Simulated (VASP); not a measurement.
OSZICAR of a VASP run on V3Si (A15):

**OSZICAR**
```
       N       E                     dE             d eps       ncg     rms          rms(c)
DAV:   1     0.136406242301E+04    0.13641E+04   -0.48776E+04  2056   0.188E+03
DAV:   2     0.482187423955E+01   -0.13592E+04   -0.13392E+04  2048   0.651E+02
DAV:   3    -0.820084307557E+02   -0.86830E+02   -0.84766E+02  2596   0.177E+02
DAV:   4    -0.846586799706E+02   -0.26502E+01   -0.26254E+01  2584   0.295E+01
DAV:   5    -0.847100376481E+02   -0.51358E-01   -0.51245E-01  2496   0.402E+00    0.591E+01
DAV:   6    -0.760068302867E+02    0.87032E+01   -0.66256E+01  2357   0.498E+01    0.881E+00
DAV:   7    -0.756765418043E+02    0.33029E+00   -0.27570E+00  2397   0.110E+01    0.800E+00
DAV:   8    -0.755816872913E+02    0.94855E-01   -0.32765E-01  2382   0.215E+00    0.622E-01
DAV:   9    -0.755783556376E+02    0.33317E-02   -0.15600E-02  2584   0.562E-01    0.480E-01
DAV:  10    -0.755776242779E+02    0.73136E-03   -0.25551E-03  2465   0.349E-01    0.147E-01
DAV:  11    -0.755776308053E+02   -0.65274E-05   -0.15685E-04  2688   0.679E-02    0.404E-02
DAV:  12    -0.755776291342E+02    0.16711E-05   -0.41448E-06  1917   0.140E-02    0.164E-02
DAV:  13    -0.755776294213E+02   -0.28714E-06   -0.35649E-07  1472   0.447E-03
   1 F= -.69710386E+02 E0= -.69708590E+02  d E =-.697104E+02
```

Task: Which electronic solver shows in the log?

Result: It is blocked Davidson (ALGO = Normal, or the opening steps of other solvers). The INCAR had ALGO = Normal.

Task: How was spin treated?

Result: Without spin polarisation: there is no mag entry.

Task: Can the final energy be trusted as converged?

Result: The run converged. It stopped with EDIFF = 1E-6, NELM = 100, NSW = 40 and EDIFFG = -0.02 after 1 ionic step (LDA (Ceperley-Alder, Perdew-Zunger), plane waves, VASP's LDA PAW potentials (set 64)).

The compound is V3Si in the A15 structure. This run is itself a relaxation under an external pressure of 10 GPa, so F and E0 in the last line include the PV term (they are enthalpies), while the energies in the DAV lines don't. The run is not spin-polarised, so no magnetic state was tried.
